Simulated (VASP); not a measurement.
A (001) film of CdTe (zinc blende) is held to a substrate: the a axis is strained and b keeps its length, while the normal axis and the ions relax (no surfaces; a periodic cell). The unstrained cell:

```yaml
crystal:
  lattice:
    - [4.58205, 0.00000, 0.00000]
    - [0.00000, 4.58205, 0.00000]
    - [0.00000, 0.00000, 6.48000]
  atoms:
    - { symbol: Cd, position: [0.00000, 0.00000, 0.00000] }
    - { symbol: Cd, position: [0.50000, 0.50000, 0.50000] }
    - { symbol: Te, position: [0.50000, 0.00000, 0.25000] }
    - { symbol: Te, position: [0.00000, 0.50000, 0.75000] }
```

Level of theory: PBEsol GGA, VASP's PBE PAW potentials (set 64) (plane waves; VASP 6.6.1). The films relaxed at 500 eV, and energies and bands are at 400 eV on a 5×5×4 Γ-centred mesh. Both strains count from the unstrained cell above, which was not relaxed at 500 eV and is slightly too small there. So the normal strain would not be zero at zero strain along a, and the normal strains and energies are lopsided between compression and tension; they are not the pure elastic response about equilibrium. Gaps come from mesh and path in this cell's own zone, into which the crystal's zone is folded, and 0.00 means none. mBJ runs use the same cells.

Unless said otherwise, spin-orbit coupling is left out, though it shifts the bands of the heavy elements here.

| strain along a (%) | strain along the normal (%) | E over the lowest row (meV/atom) | gap, PBEsol (eV) | gap, mBJ (eV) |
|---|---|---|---|---|
| -2 | ___ | ___ | ___ | ___ |
| -1 | +1.29 | 0.8 | 0.60 | 1.77 |
| +1 | -0.06 | 0.0 | 0.61 | 1.78 |
| +2 | ___ | ___ | ___ | ___ |

Problem. Fill in the missing entries.

Solution. 
- -2, strain along the normal (%): +1.84
- -2, E over the lowest row (meV/atom): 2.6
- -2, gap, PBEsol (eV): 0.57
- -2, gap, mBJ (eV): 1.74
- +2, strain along the normal (%): -0.76
- +2, E over the lowest row (meV/atom): 0.9
- +2, gap, PBEsol (eV): 0.59
- +2, gap, mBJ (eV): 1.75

Runs of the series that failed, ran out of time, didn't relax or are held back are left out.

The compound is CdTe in the zinc blende structure. The cell was not relaxed at this level.
